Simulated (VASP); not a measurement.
VASP runs on Rh (fcc) share one base input (PBE GGA, plane waves, VASP's PBE PAW potentials (set 64)) and change the settings named in each case.

### KPOINTS
```
Automatic mesh
0
Gamma
15 15 15
0 0 0
```

POSCAR:
```
Rh
1
    0.0000000000     1.8805890000     1.9432850000
    1.9066420000     0.0000000000     1.9432850000
    1.9066420000     1.8805890000     0.0000000000
Rh
1
Direct
  0.0000000000   0.0000000000   0.0000000000
```

INCAR:
```
SYSTEM = Rh
PREC = Accurate
ENCUT = 400
EDIFF = 1E-6
NELM = 100
ALGO = Normal
LREAL = .FALSE.
LASPH = .TRUE.
ISMEAR = 1
SIGMA = 0.1
GGA = PE
LMAXMIX = 4
LWAVE = .FALSE.
LCHARG = .FALSE.
ISIF = 2
```

POTCAR, in this order: Rh_pv (PBE.64 set). Program: vasp_std.

| change | E(σ→0) (eV/atom) | −TS (eV) |
|---|---|---|
| base run | -7.2500 | -0.0002 |
| ISMEAR = 0, NELECT = 14.5, SIGMA = 0.05 | (withheld) | (withheld) |
| ISMEAR = 0, NELECT = 14.9, SIGMA = 0.05 | -8.4103 | -0.0015 |
| ISMEAR = 0, NELECT = 14.98, SIGMA = 0.05 | -7.4831 | -0.0019 |
| ISMEAR = 0, NELECT = 15.02, SIGMA = 0.05 | -7.0163 | -0.0020 |
| ISMEAR = 0, NELECT = 15.1, SIGMA = 0.05 | -6.0762 | -0.0020 |
| ISMEAR = 0, NELECT = 15.5, SIGMA = 0.05 | (withheld) | (withheld) |

Question: Complete the blanks.

Answer: 
- ISMEAR = 0, NELECT = 14.5, SIGMA = 0.05, E(σ→0) (eV/atom): -12.9007
- ISMEAR = 0, NELECT = 14.5, SIGMA = 0.05, −TS (eV): -0.0023
- ISMEAR = 0, NELECT = 15.5, SIGMA = 0.05, E(σ→0) (eV/atom): -1.2539
- ISMEAR = 0, NELECT = 15.5, SIGMA = 0.05, −TS (eV): -0.0021

Charged cells carry a uniform compensating background. Their total energies depend on the arbitrary zero of the average electrostatic potential, so the steep change with NELECT follows the Fermi level on that scale and says nothing of which charge is more stable.

Left out are runs that ran out of time, are held back, or changed the cell or the kind of run, fixed moments of cells without a moment, rows past the twelfth, gaps on odd meshes, pressures of charged cells and columns that move by less than the noise.

The compound is Rh in the fcc structure. The cell was not relaxed at this level, it is distorted from the ideal structure.
